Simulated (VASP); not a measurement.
Calculation: LDA (Ceperley-Alder, Perdew-Zunger), VASP's LDA PAW potentials (set 64) (plane waves; VASP).

Input for VASP

File KPOINTS_OPT:
```
k-points along high-symmetry lines
10
Line-mode
Reciprocal
  0.000000   0.000000   0.000000 ! GAMMA
  0.500000   0.000000   0.500000 ! X

  0.500000   0.000000   0.500000 ! X
  0.625000   0.250000   0.625000 ! U

  0.375000   0.375000   0.750000 ! K
  0.000000   0.000000   0.000000 ! GAMMA

  0.000000   0.000000   0.000000 ! GAMMA
  0.500000   0.500000   0.500000 ! L

  0.500000   0.500000   0.500000 ! L
  0.500000   0.250000   0.750000 ! W

  0.500000   0.250000   0.750000 ! W
  0.500000   0.000000   0.500000 ! X
```

**INCAR**
```
# general
SYSTEM   =  ScBi
PREC     =  Accurate
ENCUT    =  300
LREAL    =  F
LASPH    =  T

# electronic loop
EDIFF    =  1E-6
NELM     =  100
ALGO     =  Normal
LMAXMIX  =  4

# smearing
ISMEAR   =  0
SIGMA    =  0.2

# ions
ISIF     =  2

# output
LWAVE    =  F
LCHARG   =  F
```

File POSCAR:
```
ScBi
4.3526090
  0.0000000000   0.7071067031   0.7071067031
  0.7071067031   0.0000000000   0.7071067031
  0.7071067031   0.7071067031   0.0000000000
Sc Bi
1 1
Direct
  0.5000000000   0.5000000000   0.5000000000
  0.0000000000   0.0000000000   0.0000000000
```

KPOINTS:
```
Automatic mesh
0
Gamma
8 8 8
0 0 0
```

POTCAR, in this order: Sc_sv Bi_d (LDA.64 set). Program: vasp_std.

At this cut-off the stress carries a Pulay error, which pulls relaxed volumes low. Unless said otherwise, spin-orbit coupling is left out, though it shifts the bands of the heavy elements here.

Problem. What does the run give for the energy per atom (σ→0), pressure, band gap (over mesh and band path)?

Solution. 
```
Quantity                                                               Value
----------------------------------  ----------------------------------------
energy per atom (σ→0)                                 -610.5 kJ/mol of atoms
band gap (over mesh and band path)  none (metal, semimetal or under 0.01 eV)
pressure                                                          -76.3 kbar
```

### OSZICAR
```
...
DAV:  11    -0.126599016925E+02    0.70160E-04   -0.48966E-04  1392   0.209E-01    0.120E-02
DAV:  12    -0.126599019933E+02   -0.30089E-06   -0.42056E-05  1352   0.716E-02    0.766E-03
DAV:  13    -0.126599007486E+02    0.12448E-05   -0.52365E-06  1245   0.282E-02    0.154E-03
DAV:  14    -0.126599006861E+02    0.62435E-07   -0.58158E-07   700   0.116E-02
   1 F= -.12659901E+02 E0= -.12654640E+02  d E =-.105216E-01
       N       E                     dE             ncg
       N       E                     dE             ncg
       N       E                     dE             ncg
```

The structure comes from a computed database's ScBi entry (Fm-3m); how it stands against other phases isn't given here. The cell was scaled from that entry and not relaxed at this level. It is stretched, hence the large negative pressure: left free, it would shrink.
